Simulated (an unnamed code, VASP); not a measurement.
# Cross-check of SnS2 between VASP and the unnamed code

One calculation is typed for both programs; each brings its own data sets. How far apart do they land? Of the first pair: The structure shown is the start of the unnamed-code relaxation below; VASP solves that cell, so the two are compared at the walk's first step.

Method: plane waves, with VASP 6.6.1 beside it; PBE with D3(BJ), in the unnamed code.

## 1. The structure

It takes space group P-3m1 (No. 164, trigonal). The conventional cell has a = 3.830 Å, b = 3.830 Å, c = 5.900 Å, α = 90.00°, β = 90.00°, γ = 120.00°. Nearest to S lie 3 Sn at 2.66 Å. Sn has 6 S at 2.66 Å nearest. Farther neighbours and most contacts between anions are not listed.

## 2. The unnamed code: relaxation, PBE with D3(BJ)

The unnamed code runs on its default PAW (the set named soft_2) files.

The two programs are compared at the cell with which this relaxation starts, whose forces are those of its first step.

The input, input.yaml:

```yaml
crystal:
  lattice:
    - [3.83, 0.0, 0.0]
    - [-1.915, 3.3168772965, 0.0]
    - [0.0, 0.0, 5.9]
  atoms:
    - { symbol: S, position: [0.3333333333, 0.6666666667, 0.0] }
    - { symbol: Sn, position: [0.0, 0.0, 0.2508474576] }
    - { symbol: S, position: [0.6666666667, 0.3333333333, 0.5016949153] }
kpoints:
  mp_grid: { grid: [8, 8, 4] }
scf:
  occupations: { method: fixed }
  max_iter: 120
hamiltonian:
  xc: pbe
  dispersion: d3bj
output: {}
relax:
  f_tol: 0.01
  max_steps: 40
  cell: { fix: [a, b, angles] }
```

On the command line:

```
dft run input.yaml --threads 4 --pin off --max-ram 10240MiB --backend cpu --events-out ev --progress --plain --runs-dir out
```

Numbers of over 12 decimals in the logs are rounded to 6 here.

What it wrote:

```text
Engine: dft, x86_64-unknown-linux-gnu
Pseudopotentials: kind: paw
Pseudopotential: S, paw, valence charge 6, recommended cutoff 420 eV (normal), S.paw
Pseudopotential: Sn, paw, valence charge 14, recommended cutoff 420 eV (normal), Sn.paw
Functional definition: PBE
  parameter kappa = 0.804
  parameter beta = 0.066725
  exchange = pbe_x(kappa = kappa, mu = beta*pi^2/3)
  correlation = pbe_c(beta = beta)
Crystal: 3 atoms, lattice volume = 74.951 Å³
Basis set: ecut = 420 eV, 1459 PW (Γ), exchange–correlation on 54×54×80 points (8 copies of the dense FFT grid, shifted against one another)
Bands: 17, of which v1, the nominal top of the filled ones, is band 13 counted from 1 (12 counted from 0)
Symmetry: 12 space group operations
Space group: P-3m1 (ITA 164), of the structure as read, at distance tolerance 4.2e-5 Å
k-points: 35 of 256
Non-local potential: S, projectors of the file, l = 0: 2, l = 1: 2, l = 2: 2
Non-local potential: Sn, projectors of the file, l = 0: 2, l = 1: 2, l = 2: 2, l = 3: 2
PAW form: soft (Blöchl's): semilocal exchange-correlation on the pseudo side does not see the compensation charge
PAW one-centre angular grid: S, 110 points (default); XC on 64 Gauss nodes
PAW one-centre angular grid: Sn, 590 points (default); XC on 64 Gauss nodes
Initial density: superposition of atomic densities (neutral atoms: chi_scale 0, normalization atom), corrected by the library's trained network
Initial wavefunctions: pseudopotential atomic-orbital guess
Functional: x = pbe(κ = 0.804, μ = 0.219515), c = pbe(β = 0.066725)
SCF iter   1: F=—  HF=-7830.253639 eV  |F-HF|=—  |Δ(HF+E_count)|=         —  Δρ=1.25e-3  dr2=9.88e-4  ethr=1.77e-3  ⟨swp⟩=5.0  Hψ=2793  notcnv=0  defer=65
preconditioner: auto → Resta (q_TF=auto, 2.287 Å⁻¹)  ε∞=3.0  [insulator: Δε(μ)=0.953 eV  Ē_g=15.587 eV  n_scr=22 (ndim 8)  ℏωp=21.9 eV  f_vac=0.029  ε∞_Penn≈3.0]
SCF iter   2: F=—  HF=-7830.253190 eV  |F-HF|=—  |Δ(HF+E_count)|=   4.49e-4  Δρ=6.29e-4  dr2=2.00e-4  ethr=3.80e-6  ⟨swp⟩=2.2  Hψ=1401  notcnv=0  defer=70
SCF iter   3: F=—  HF=-7830.253351 eV  |F-HF|=—  |Δ(HF+E_count)|=   1.61e-4  Δρ=2.39e-4  dr2=2.65e-5  ethr=7.70e-7  ⟨swp⟩=2.0  Hψ=1120  notcnv=0  defer=70
SCF iter   4: F=—  HF=-7830.253382 eV  |F-HF|=—  |Δ(HF+E_count)|=   3.06e-5  Δρ=7.09e-5  dr2=3.76e-6  ethr=1.02e-7  ⟨swp⟩=2.4  Hψ=925  notcnv=0  defer=35
SCF iter   5: F=—  HF=-7830.253385 eV  |F-HF|=—  |Δ(HF+E_count)|=   3.49e-6  Δρ=1.43e-5  dr2=1.87e-7  ethr=1.44e-8  ⟨swp⟩=2.6  Hψ=951  notcnv=0  defer=51
SCF iter   6: F=-7830.253386 eV  HF=-7830.253386 eV  |F-HF|=1.73e-8  |Δ(HF+E_count)|=   4.45e-7  Δρ=7.63e-6  dr2=3.42e-8  ethr=3.85e-10  ⟨swp⟩=5.0  Hψ=2295  notcnv=0
SCF 1 converged in 6 iterations: F = -7830.253386 eV  dr2 = 3.42e-8
  greatest PAW one-centre occupation: 0.993 electrons in one spin orbital (limit 2), on the Sn atom at site 1 (counted from 0), in its partial waves of l = 2
relax step   1: F+E_penalty+E_count = -7830.25338570 eV  Δ(F+E_penalty+E_count) = +0.000e0 eV  max|allowed force component| = 4.491e-1 eV/Å  Δτ_max = 0.0000 Å  P = -5.773 GPa  Ω = 74.951 Å³  fix = [a, b, alpha, beta, gamma]  reactions: a -6.779, b -6.779 GPa  (6 SCF iters, dr2 threshold 1.00e-7 eV, accepted)
[...]
relax step   5: F+E_penalty+E_count = -7830.29553649 eV  Δ(F+E_penalty+E_count) = -3.667e-3 eV  max|allowed force component| = 4.772e-2 eV/Å  Δτ_max = 0.0411 Å  P = -3.261 GPa  Ω = 69.900 Å³  energy of the carried Pulay correction = +1.037e-3 eV  fix = [a, b, alpha, beta, gamma]  reactions: a -5.099, b -5.099 GPa  (5 SCF iters, dr2 threshold 3.00e-7 eV, accepted)
[...]
relax step   6: F+E_penalty+E_count = -7830.29583582 eV  Δ(F+E_penalty+E_count) = -2.993e-4 eV  max|allowed force component| = 1.200e-2 eV/Å  Δτ_max = 0.0049 Å  P = -3.507 GPa  Ω = 70.378 Å³  energy of the carried Pulay correction = +9.362e-4 eV  fix = [a, b, alpha, beta, gamma]  reactions: a -5.280, b -5.280 GPa  (4 SCF iters, dr2 threshold 3.00e-7 eV, accepted)
[...]
relax step   7: F+E_penalty+E_count = -7830.29587310 eV  Δ(F+E_penalty+E_count) = -3.727e-5 eV  max|allowed force component| = 2.605e-3 eV/Å  Δτ_max = 0.0031 Å  P = -3.543 GPa  Ω = 70.305 Å³  energy of the carried Pulay correction = +9.516e-4 eV  fix = [a, b, alpha, beta, gamma]  reactions: a -5.306, b -5.306 GPa  (4 SCF iters, dr2 threshold 9.01e-9 eV, accepted)
[...]
relax step   8: F+E_penalty+E_count = -7830.29508438 eV  Δ(F+E_penalty+E_count) = +7.887e-4 eV  max|allowed force component| = 2.252e-3 eV/Å  Δτ_max = 0.0000 Å  P = -3.545 GPa  Ω = 70.305 Å³  fix = [a, b, alpha, beta, gamma]  reactions: a -5.303, b -5.303 GPa  stress off target by 2.81e-2 GPa on what of the cell is left free  SCF on the basis re-selected at this cell (its energy is not comparable with the rows above)  (5 SCF iters)
basis re-selected at this cell: Δ(F+E_penalty+E_count) = +7.887e-4 eV, ΔP = -0.001 GPa vs the last step (what re-selecting the basis moved, of the pressure what is left beyond the Pulay correction that the steps carried, after the strain that the cell walked since its last selection, with what the two solves' SCF thresholds leave and, on support functions, any second-order correction that the steps lacked; it is no m [...]
SCF converged after 5 iterations
Free energy (F): -7830.295084 eV
Harris-Foulkes:  -7830.295084 eV  (|F-HF|=3.18e-11)
Internal energy: -7830.295084 eV  (E = F + TS)
E sigma→0 (E₀):  -7830.295084 eV
Fermi energy:    6.662231 eV
--- Per-component energies (eV) ---
  E_band       = -126.700827
  E_kinetic    = 398.126561
  E_local      = -1489.302987  (includes V_loc(G=0)·N_el)
  E_nonlocal   = 26.693162
  E_hartree    = 789.674677
  E_xc         = -573.831800
  E_vxc        = -267.527197  (∫ρ·V_xc dr)
  E_paw        = -5342.597843  (= ΣΔE_a)
  E_vpaw       = -374.039681  (= ΣTr[D̂ρ^β])
  E_aug_tail   = 0.000003  (compensation charges beyond the density's cutoff)
  E_ewald      = -1638.108748
  E_disp       = -0.948109  (pairwise vdW)
  E_smearing   = -0.000000  (= −TS)
  E_closure    = 0.000000  (closes the sum)
  Σ components = -7830.295084   (vs F -7830.295084, Δ=0.00e0)
--- Forces (eV/Å), atoms counted from 1 ---
  atom   1  S      0.00000000    -0.00000000     0.00225203
  atom   2  Sn     0.00000000     0.00000000     0.00000000
  atom   3  S      0.00000000     0.00000000    -0.00225203
  max |Σ_I F_I| component: 3.70e-17 eV/Å
--- Stress (GPa, compression-positive) ---
       -5.302775       0.000000      -0.000000
        0.000000      -5.302775       0.000000
       -0.000000       0.000000      -0.028103
  P = ⅓ Tr σ = -3.5446 GPa (-35.446 kbar)
--- Relaxed structure (7 steps of the walk, 6 accepted, 1 SCFs on fresh bases) ---
  F+E_penalty+E_count = -7830.29508438 eV   max|allowed force component| = 2.252e-3 eV/Å   (the final SCF, on the basis selected at the relaxed cell)
  cell:  # Å, volume = 70.3048 Å³
    - [3.830000, 0, 0]
    - [-1.915000, 3.316877, 0]
    - [0, 0, 5.534227]
  atoms:
    - { symbol: S, position: [0.333333, 0.666667, -0.00589111] }
    - { symbol: Sn, position: [0, 0, 0.250847] }
    - { symbol: S, position: [0.666667, 0.333333, 0.507586] }
```

It took 4.9 s on 4 threads of AMD EPYC 9R14 (Zen 4), shared host; peak memory 0.47 GiB.

In the SCF lines HF is the Harris–Foulkes energy and dr2 the Hartree energy of the density residual, in eV; the loop may stop once dr2 is under the threshold and the program's other checks hold. Hψ counts applications of the Hamiltonian.

## 3. VASP: single point, PBE with D3(BJ), start cell, pair 1

The same cell, functional and mesh now go to VASP, with its own data sets.

Lines of VASP's logs that name or quote its potential files are left out.

The input, INCAR:

```
SYSTEM = SnS2
PREC = Accurate
ENCUT = 400
EDIFF = 1E-06
NELM = 120
ISMEAR = 0
SIGMA = 0.01
LREAL = .FALSE.
ALGO = Normal
GGA = PE
IVDW = 12
NBANDS = 19
LORBIT = 11
LWAVE = .FALSE.
LCHARG = .FALSE.
ISIF = 2
LASPH = .TRUE.
GGA_COMPAT = .FALSE.
EFERMI = MIDGAP
```

The input, POSCAR:

```
SnS2
1.0
    3.8300000000      0.0000000000      0.0000000000
   -1.9150000000      3.3168770000      0.0000000000
    0.0000000000      0.0000000000      5.9000000000
S Sn
2 1
Direct
    0.3333334338      0.6666668677      0.0000000000
    0.6666667169      0.3333334338      0.5016949153
    0.0000000000      0.0000000000      0.2508474576
```

The input, KPOINTS:

```
Automatic mesh
0
Gamma
8 8 4
0 0 0
```

The projector-augmented-wave data sets are S and Sn_d (PBE family, release 64).

On the command line:

```
mpirun -np 1 vasp_std
```

What it wrote:

```text
[banner, memory and clock lines left out]
running    1 mpi-ranks, on    1 nodes
 distrk:  each k-point on    1 cores,    1 groups
 distr:  one band on    1 cores,    1 groups

 POSCAR found type information on POSCAR S Sn
 POSCAR found :  2 types and       3 ions
 LDA part: xc-table for (Slater+PW92), standard interpolation
 POSCAR, INCAR and KPOINTS ok, starting setup
 FFT: planning ... GRIDC
 FFT: planning ... GRID_SOFT
 FFT: planning ... GRID
 WAVECAR not read
 entering main loop
       N       E                     dE             d eps       ncg     rms          rms(c)
DAV:   1     0.187199529875E+03    0.18720E+03   -0.11085E+04  1336   0.138E+03
DAV:   2     0.804175274515E+01   -0.17916E+03   -0.17280E+03  1427   0.342E+02
DAV:   3    -0.129567814129E+02   -0.20999E+02   -0.20713E+02  1688   0.114E+02
DAV:   4    -0.136017971351E+02   -0.64502E+00   -0.64383E+00  1587   0.216E+01
DAV:   5    -0.136203095381E+02   -0.18512E-01   -0.18510E-01  1895   0.366E+00    0.738E+00
DAV:   6    -0.131180318670E+02    0.50228E+00   -0.11854E+00  2025   0.108E+01    0.543E+00
DAV:   7    -0.131046546991E+02    0.13377E-01   -0.23949E-01  1540   0.286E+00    0.213E+00
DAV:   8    -0.131053491013E+02   -0.69440E-03   -0.21853E-02  1720   0.135E+00    0.509E-01
DAV:   9    -0.131058887455E+02   -0.53964E-03   -0.29307E-03  1615   0.416E-01    0.138E-01
DAV:  10    -0.131059263699E+02   -0.37624E-04   -0.34083E-04  1641   0.119E-01    0.684E-02
DAV:  11    -0.131059912279E+02   -0.64858E-04   -0.89877E-05  1452   0.592E-02    0.324E-02
DAV:  12    -0.131059899952E+02    0.12327E-05   -0.31882E-06  1722   0.130E-02    0.152E-02
DAV:  13    -0.131059925953E+02   -0.26001E-05   -0.41841E-06  1447   0.143E-02    0.585E-03
DAV:  14    -0.131059925774E+02    0.17885E-07   -0.75536E-08   941   0.222E-03
   1 F= -.13989466E+02 E0= -.13989466E+02  d E =0.000000E+00
```

From OUTCAR (step 3):

```text
ion  position               nearest neighbor table
   1  0.333  0.667  0.000-   3 2.66   3 2.66   3 2.66
   2  0.667  0.333  0.502-   3 2.66   3 2.66   3 2.66
   3  0.000  0.000  0.251-   2 2.66   1 2.66   1 2.66   2 2.66   2 2.66   1 2.66

  LATTYP: Found a hexagonal cell.
 ALAT       =     3.8300000000
 C/A-ratio  =     1.5404699739

 Subroutine GETGRP returns: Found 12 space group operations
 (whereof  6 operations were pure point group operations)

The static configuration has the point symmetry C_3v.
 The point group associated with its full space group is D_3d.

 Found     35 irreducible k-points:

   k-points           NKPTS =     35   k-points in BZ     NKDIM =     35   number of bands    NBANDS=     19

   dimension x,y,z NGX =    28 NGY =   28 NGZ =   40
   dimension x,y,z NGXF=    56 NGYF=   56 NGZF=   80

   ENCUT  =  400.0 eV  29.40 Ry    5.42 a.u.   6.25  6.25  9.62*2*pi/ulx,y,z

   NELECT =      26.0000    total number of electrons

 k-points in reciprocal lattice and weights: Automatic mesh
   0.00000000  0.00000000  0.00000000       0.004
   0.12500000 -0.00000000  0.00000000       0.023
   0.25000000 -0.00000000  0.00000000       0.023
   0.37500000  0.00000000  0.00000000       0.023
   0.50000000 -0.00000000  0.00000000       0.012
   0.12500000  0.12500000  0.00000000       0.023
   0.25000000  0.12500000  0.00000000       0.047
   0.37500000  0.12500000  0.00000000       0.047
   0.25000000  0.25000000  0.00000000       0.023
[...]
0.25000000  0.25000000  0.50000000       0.023
   0.37500000  0.25000000  0.50000000       0.023

 average (electrostatic) potential at core
       1 -86.7679       2 -86.7679       3-102.8892

 E-fermi :   4.3349

 k-point     1 :       0.0000    0.0000    0.0000
  band No.  band energies     occupation
    ...
      9       2.9561      2.00000
     10       2.9561      2.00000
     11       3.1646      2.00000
     12       3.1646      2.00000
     13       3.8517      2.00000
     14       4.8181      0.00000
     15       6.9688      0.00000
     16       8.6945      0.00000
     17       8.6945      0.00000
     18      12.8155      0.00000
    ...

 k-point     2 :       0.1250   -0.0000    0.0000
  band No.  band energies     occupation
    ...
      9       1.8144      2.00000
     10       2.4746      2.00000
     11       2.6748      2.00000
     12       3.3999      2.00000
     13       3.8217      2.00000
     14       5.6140      0.00000
     15       7.5900      0.00000
     16       8.4712      0.00000
     17       8.9487      0.00000
     18      11.9224      0.00000
    ...

 k-point     3 :       0.2500   -0.0000    0.0000
  band No.  band energies     occupation
    ...
      9       0.6181      2.00000
     10       1.7420      2.00000
     11       1.8740      2.00000
     12       3.4555      2.00000
     13       3.6110      2.00000
     14       5.7888      0.00000
     15       7.9418      0.00000
     16       9.3610      0.00000
     17       9.4876      0.00000
     18      10.7988      0.00000
    ...

 Edisp (eV)   -0.88347

  Total      -3.22420    -3.22420    -1.79543     0.00000     0.00000     0.00000
  in kB     -68.92104   -68.92103   -38.37945     0.00000     0.00000     0.00000
  external pressure =      -58.74 kB  Pullay stress =        0.00 kB

  energy-cutoff  :      400.00
  volume of cell :       74.95
      direct lattice vectors                 reciprocal lattice vectors
     3.830000000  0.000000000  0.000000000     0.261096606  0.150744209  0.000000000
    -1.915000000  3.316877000  0.000000000     0.000000000  0.301488418  0.000000000
     0.000000000  0.000000000  5.900000000     0.000000000  0.000000000  0.169491525

 POSITION                                       TOTAL-FORCE (eV/Angst)
 -----------------------------------------------------------------------------------
     -0.00000      2.21125      0.00000         0.000000      0.000000      0.452551
      1.91500      1.10563      2.96000        -0.000000     -0.000000     -0.452551
      0.00000      0.00000      1.48000         0.000000      0.000000     -0.000000
 -----------------------------------------------------------------------------------
    total drift:                                0.000000     -0.000519     -0.000037

  FREE ENERGIE OF THE ION-ELECTRON SYSTEM (eV)
  ---------------------------------------------------
  free  energy   TOTEN  =       -13.9894659134 eV

  energy  without entropy=      -13.9894659134  energy(sigma->0) =      -13.98946591

 total charge
# of ion       s       p       d       tot
------------------------------------------
    1        1.368   2.292   0.000   3.660
    2        1.368   2.292   0.000   3.660
    3        1.038   0.932  10.092  12.063
--------------------------------------------------
tot          3.774   5.517  10.092  19.383

[... 3 further parts left out ...]
```

The run ends at a pressure of -5.87 GPa, with forces up to 0.45 eV/Å.

## 4. Differences

Known differences besides the potentials themselves: fixed occupations in the unnamed code, narrow Gaussian smearing in VASP; the cutoff is 420 eV in the unnamed code and 400 eV in VASP. Total energies have different zeros and are not compared.

Forces (eV/Å; atoms numbered as in POSCAR):

| atom | unnamed code x, y, z | VASP x, y, z |
| --- | --- | --- |
| S1 | 0.000, 0.000, 0.449 | 0.000, 0.000, 0.453 |
| S2 | 0.000, 0.000, -0.449 | 0.000, 0.000, -0.453 |
| Sn3 | 0.000, 0.000, 0.000 | 0.000, 0.000, 0.000 |

The forces differ by 1.6 meV/Å r.m.s., which is 0.8 % of the r.m.s. force of 0.213 eV/Å (both taken over all components).

## 5. The unnamed code: relaxation, PBE with D3(BJ)

This run makes the geometry at which the two programs are then compared. The cell compared in this pair holds 70.30 Å³, against 74.95 Å³ for the pair before.

The structure compared here is the end of the unnamed-code relaxation.

This is the run of step 2 again, met here at its other cell.

## 6. VASP: single point, PBE with D3(BJ), cell relaxed in part, pair 2

The same cell, functional and mesh now go to VASP, with its own data sets.

INCAR, as its differences from that of step 3:

```diff
@@ -2,3 +2,3 @@
 PREC = Accurate
-ENCUT = 400
+ENCUT = 500
 EDIFF = 1E-06
```

The input, POSCAR:

```
SnS2
1.0
    3.8300000000      0.0000000000      0.0000000000
   -1.9150000000      3.3168772965      0.0000000000
    0.0000000000      0.0000000000      5.5342266552
S Sn
2 1
Direct
    0.3333333333      0.6666666667      0.9941088884
    0.6666666667      0.3333333333      0.5075860269
    0.0000000000      0.0000000000      0.2508474576
```

KPOINTS is that of step 3.

On the command line:

```
mpirun -np 1 vasp_std
```

What it wrote:

```text
[... set-up lines as in an earlier step ...]
 entering main loop
       N       E                     dE             d eps       ncg     rms          rms(c)
DAV:   1     0.210187297334E+03    0.21019E+03   -0.12553E+04  1366   0.160E+03
DAV:   2     0.112124591913E+02   -0.19897E+03   -0.19144E+03  1435   0.401E+02
DAV:   3    -0.126972098343E+02   -0.23910E+02   -0.23510E+02  1621   0.122E+02
DAV:   4    -0.135879879918E+02   -0.89078E+00   -0.88852E+00  1638   0.245E+01
[...]
DAV:  10    -0.130833115616E+02   -0.27840E-04   -0.33067E-04  1718   0.128E-01    0.689E-02
DAV:  11    -0.130833804163E+02   -0.68855E-04   -0.92816E-05  1444   0.601E-02    0.297E-02
DAV:  12    -0.130833795839E+02    0.83241E-06   -0.41667E-06  1772   0.159E-02
   1 F= -.14031264E+02 E0= -.14031264E+02  d E =0.000000E+00
```

Hardware: 1 MPI rank of AMD EPYC 9R45 (Zen 5), shared host.

From OUTCAR (step 6):

```text
 Edisp (eV)   -0.94788

  Total      -2.37249    -2.37249    -0.03550    -0.00000     0.00000     0.00000
  in kB     -54.06667   -54.06667    -0.80910    -0.00000     0.00000     0.00000
  external pressure =      -36.31 kB  Pullay stress =        0.00 kB

 POSITION                                       TOTAL-FORCE (eV/Angst)
 -----------------------------------------------------------------------------------
     -0.00000      2.21125      5.50162         0.000000      0.000000      0.006596
      1.91500      1.10563      2.80910        -0.000000      0.000000     -0.006596
      0.00000      0.00000      1.38825        -0.000000      0.000000      0.000000
 -----------------------------------------------------------------------------------
    total drift:                               -0.000000     -0.000000     -0.000021

  FREE ENERGIE OF THE ION-ELECTRON SYSTEM (eV)
  ---------------------------------------------------
  free  energy   TOTEN  =       -14.0312641243 eV

  energy  without entropy=      -14.0312641243  energy(sigma->0) =      -14.03126412

[... 1 part as in an earlier step ...]

[... 2 further parts left out ...]
[key lines of the parts left out:]
E-fermi :   5.1804
```

The run ends at a pressure of -3.63 GPa, with forces up to 0.0066 eV/Å.

## 7. Differences

What differs besides the data sets and the points named for the pairs above, as far as they apply: the cutoff is 420 eV in the unnamed code and 500 eV in VASP; the unnamed code's pressure holds a Pulay correction, VASP's none. Total energies have different zeros and are not compared.

Both answers:

| quantity | unnamed code | VASP | difference |
| --- | --- | --- | --- |
| pressure (GPa) | -3.54 | -3.63 | +0.09 |
| gap on the k mesh (eV) | 0.572 | 0.600 | -0.028 |

The largest component of a force difference here is 4 meV/Å. A gap on the mesh is an upper bound, since the band edges may lie between its points.

## 8. Summary of results

| Item | Value |
| --- | --- |
| r.m.s. force difference (single point, PBE with D3(BJ), start cell, pair 1) | 0.77 % of the r.m.s. force |
| difference in gap on the k mesh (single point, PBE with D3(BJ), cell relaxed in part, pair 2) | -0.028 eV |

In words: The difference in gap on the k mesh is -0.028 eV (single point, PBE with D3(BJ), cell relaxed in part, pair 2), within the 0.08 eV picked in this series as the mark of a large difference. Such differences can come from data sets, numerical settings and the points named under the comparisons, not from the functional's error against experiment.

[Lines on the potential files, build, host, timing and source positions are cut from VASP's logs without a mark.]

[Logs are printed without paths, hosts, clocks, repeated set-up lines and the standing remarks that a program may print on its own settings, such as how far it seeks lower states.]

[Hosts, paths, dates, database ids (printed as entryN), source tags and the programs' standing remarks are cut or masked in the printed files.]

[VASP runs that did not converge can be left out without a line of their own.]
